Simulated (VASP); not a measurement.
Level of theory: PBEsol GGA, VASP's PBE PAW potentials (set 64) (plane waves; VASP 6.6.1).

VASP ran on this input.

KPOINTS:
```
k-points along high-symmetry lines
10
Line-mode
Reciprocal
  0.000000   0.000000   0.000000 ! GAMMA
  0.000000   0.000000   0.500000 ! X

  0.000000   0.000000   0.500000 ! X
  0.250000   0.250000   0.250000 ! P

  0.250000   0.250000   0.250000 ! P
  0.000000   0.500000  -0.000000 ! N

  0.000000   0.500000  -0.000000 ! N
  0.000000   0.000000   0.000000 ! GAMMA

  0.000000   0.000000   0.000000 ! GAMMA
  0.500000   0.500000  -0.500000 ! M

  0.500000   0.500000  -0.500000 ! M
  0.291803   0.708197  -0.291803 ! S

 -0.291803   0.291803   0.291803 ! S_0
  0.000000   0.000000   0.000000 ! GAMMA

  0.000000   0.000000   0.500000 ! X
 -0.083607   0.083607   0.500000 ! R

  0.500000   0.500000  -0.083607 ! G
  0.500000   0.500000  -0.500000 ! M
```

POSCAR:
```
MoSi2
1
   -1.5950248890     1.5950248890     3.9117449944
    1.5950248890    -1.5950248890     3.9117449944
    1.5950248890     1.5950248890    -3.9117449944
Si Mo
2 1
Direct
  0.6649451924   0.6649451924   0.0000000000
  0.3350548076   0.3350548076   0.0000000000
  0.0000000000   0.0000000000   0.0000000000
```

INCAR:
```
# general
SYSTEM =MoSi2
PREC   =Accurate
ENCUT  =400
LREAL  =.FALSE.   # projection in real space or not
LASPH  =.TRUE.   # aspherical one-centre terms
ICHARG =11   # fixed density

# electronic loop
EDIFF  =1E-7
NELM   =100
ALGO   =Normal   # blocked Davidson
LMAXMIX=4   # l cut-off of mixed one-centre charges

# smearing
ISMEAR =0
SIGMA  =0.05   # width (eV)

# functional
GGA    =PS   # PBEsol

# output
LWAVE  =.FALSE.
LCHARG =.FALSE.
LORBIT =11   # lm-projected
```

POTCAR, in this order: Si Mo_sv (PBE.64 set). Program: vasp_std. Read from the step before: CHGCAR.

What VASP printed:

File OSZICAR:
```
       N       E                     dE             d eps       ncg     rms          rms(c)
DAV:   1     0.953160591739E+02    0.95316E+02   -0.10204E+04  2812   0.115E+03
DAV:   2    -0.219564030678E+02   -0.11727E+03   -0.11559E+03  3351   0.293E+02
DAV:   3    -0.240874803757E+02   -0.21311E+01   -0.21162E+01  3533   0.364E+01
DAV:   4    -0.240997543950E+02   -0.12274E-01   -0.12251E-01  3134   0.301E+00
DAV:   5    -0.240998586071E+02   -0.10421E-03   -0.10421E-03  3547   0.251E-01
DAV:   6    -0.240998605700E+02   -0.19630E-05   -0.19631E-05  3190   0.301E-02
DAV:   7    -0.240998606278E+02   -0.57814E-07   -0.55953E-07  3630   0.390E-03
   1 F= -.24099861E+02 E0= -.24099478E+02  d E =-.765032E-03
```

### OUTCAR
```
 val. band max:       12.4767726368   @ k =  -0.0324   0.0324   0.0324

 cond. band min:      12.5028221412   @ k =   0.5000   0.5000  -0.2687



 k-point     1 :       0.0000    0.0000    0.0000
  band No.  band energies     occupation
      1     -48.2646      2.00000
      2     -22.4608      2.00000
      3     -22.3736      2.00000
      4     -22.3736      2.00000
      5      -1.1647      2.00000
      6       5.8667      2.00000
      7       8.9370      2.00000
      8       9.1970      2.00000
      9       9.6954      2.00000
     10       9.6954      2.00000
     11      12.7234      0.00000
     12      15.4665      0.00000
     13      15.5677      0.00000
     14      15.8970      0.00000
     15      15.8970      0.00000

 k-point     2 :       0.0000    0.0000    0.0556
  band No.  band energies     occupation
      1     -48.2634      2.00000
      2     -22.4589      2.00000
      3     -22.3812      2.00000
      4     -22.3802      2.00000
      5      -1.0676      2.00000
      6       5.9543      2.00000
      7       8.5389      2.00000
      8       9.2257      2.00000
      9       9.4408      2.00000
     10      10.1286      2.00000
     11      12.3456      1.99991
     12      15.2385      0.00000
     13      15.6766      0.00000
     14      15.7647      0.00000
     15      15.9454      0.00000

 k-point     3 :       0.0000    0.0000    0.1111
  band No.  band energies     occupation
      1     -48.2601      2.00000
      2     -22.4540      2.00000
      3     -22.4037      2.00000
      4     -22.3999      2.00000
      5      -0.7808      2.00000
      6       6.1993      2.00000
      7       7.9971      2.00000
      8       8.8283      2.00000
      9       9.3145      2.00000
     10      10.7092      2.00000
     11      11.4466      2.00000
     12      14.7722      0.00000
     13      15.7005      0.00000
     14      16.0016      0.00000
     15      16.0607      0.00000

...
```

The density is held fixed in this step, so its total energy and stress have no physical meaning. The bands are those of a metal: band 11 is empty at Γ and filled further along the path. The band edges that VASP prints are only the highest filled and lowest empty states on this path, and the space between them is no band gap.

The compound is MoSi2 in the MoSi2 type structure. It was relaxed first.
